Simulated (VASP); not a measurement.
These are revPBE GGA, VASP's PBE PAW potentials (set 64) (plane waves; VASP 6.6.1) values and carry that method's errors.

Input for VASP

### POSCAR
```
WSi2
1
   -1.6192256690     1.6192256690     3.9422903819
    1.6192256690    -1.6192256690     3.9422903819
    1.6192256690     1.6192256690    -3.9422903819
Si W
2 1
Direct
  0.6656176939   0.6656176939   1.0000000000
  0.3343823061   0.3343823061   0.0000000000
  0.0000000000   0.0000000000   0.0000000000
```

**INCAR**
```
SYSTEM=WSi2
PREC=Accurate; ENCUT=520; LREAL=F
LASPH=T; ICHARG=11
EDIFF=1E-7; NELM=100; ALGO=Normal
LMAXMIX=6
ISMEAR=0; SIGMA=0.05
GGA=RE
LWAVE=F; LCHARG=F; LORBIT=11
```

KPOINTS:
```
k-points along high-symmetry lines
10
Line-mode
Reciprocal
  0.000000   0.000000   0.000000 ! GAMMA
  0.000000   0.000000   0.500000 ! X

  0.000000   0.000000   0.500000 ! X
  0.250000   0.250000   0.250000 ! P

  0.250000   0.250000   0.250000 ! P
  0.000000   0.500000  -0.000000 ! N

  0.000000   0.500000  -0.000000 ! N
  0.000000   0.000000   0.000000 ! GAMMA

  0.000000   0.000000   0.000000 ! GAMMA
  0.500000   0.500000  -0.500000 ! M

  0.500000   0.500000  -0.500000 ! M
  0.292017   0.707983  -0.292017 ! S

 -0.292017   0.292017   0.292017 ! S_0
  0.000000   0.000000   0.000000 ! GAMMA

  0.000000   0.000000   0.500000 ! X
 -0.084034   0.084034   0.500000 ! R

  0.500000   0.500000  -0.084034 ! G
  0.500000   0.500000  -0.500000 ! M
```

POTCAR, in this order: Si W_sv (PBE.64 set). Program: vasp_std. Read from the step before: CHGCAR.

Output of the run:

**OSZICAR**
```
       N       E                     dE             d eps       ncg     rms          rms(c)
DAV:   1     0.126656581035E+03    0.12666E+03   -0.11314E+04  2700   0.148E+03
DAV:   2    -0.185402903063E+02   -0.14520E+03   -0.14291E+03  3099   0.354E+02
DAV:   3    -0.227994065023E+02   -0.42591E+01   -0.40980E+01  3589   0.514E+01
DAV:   4    -0.228339971899E+02   -0.34591E-01   -0.34528E-01  3043   0.547E+00
DAV:   5    -0.228344837401E+02   -0.48655E-03   -0.48648E-03  3680   0.638E-01
DAV:   6    -0.228344951226E+02   -0.11383E-04   -0.11382E-04  3078   0.970E-02
DAV:   7    -0.228344955226E+02   -0.39991E-06   -0.39925E-06  3701   0.169E-02
DAV:   8    -0.228344955369E+02   -0.14320E-07   -0.15425E-07  2979   0.328E-03
   1 F= -.22834496E+02 E0= -.22834080E+02  d E =-.830210E-03
```

OUTCAR:
```
 val. band max:       11.7404376007   @ k =   0.2500   0.2500   0.2500

 cond. band min:      11.8055598154   @ k =   0.0000   0.0000   0.0556



 k-point     1 :       0.0000    0.0000    0.0000
  band No.  band energies     occupation
      1     -62.2091      2.00000
      2     -26.4464      2.00000
      3     -26.4360      2.00000
      4     -26.4360      2.00000
      5      -2.1902      2.00000
      6       5.0015      2.00000
      7       7.9634      2.00000
      8       8.5086      2.00000
      9       8.9171      2.00000
     10       8.9171      2.00000
     11      12.3059      0.00000
     12      14.3180      0.00000
     13      14.6629      0.00000
     14      14.7209      0.00000
     15      14.7209      0.00000

 k-point     2 :       0.0000    0.0000    0.0556
  band No.  band energies     occupation
      1     -62.2087      2.00000
      2     -26.4452      2.00000
      3     -26.4418      2.00000
      4     -26.4411      2.00000
      5      -2.0921      2.00000
      6       5.0909      2.00000
      7       7.6320      2.00000
      8       8.5272      2.00000
      9       8.6618      2.00000
     10       9.2632      2.00000
     11      11.8056      0.36650
     12      14.1744      0.00000
     13      14.7951      0.00000
     14      14.8132      0.00000
     15      14.9574      0.00000

 k-point     3 :       0.0000    0.0000    0.1111
  band No.  band energies     occupation
      1     -62.2076      2.00000
      2     -26.4583      2.00000
      3     -26.4559      2.00000
      4     -26.4420      2.00000
      5      -1.8018      2.00000
      6       5.3438      2.00000
      7       7.1271      2.00000
      8       8.0512      2.00000
      9       8.5875      2.00000
     10       9.7487      2.00000
     11      10.7216      2.00000
     12      13.9819      0.00000
     13      14.9890      0.00000
     14      15.0136      0.00000
     15      15.5347      0.00000

...
```

The density is held fixed in this step, so its total energy and stress have no physical meaning. Unless said otherwise, spin-orbit coupling is left out, though it shifts the bands of the heavy elements here.

The compound is WSi2 in the MoSi2 type structure. It was relaxed first. It comes out as a metal: band 11 is empty at Γ and full at (0, 0, 0.1111), so it crosses the Fermi level, and the "val. band max" and "cond. band min" lines don't mark a gap.
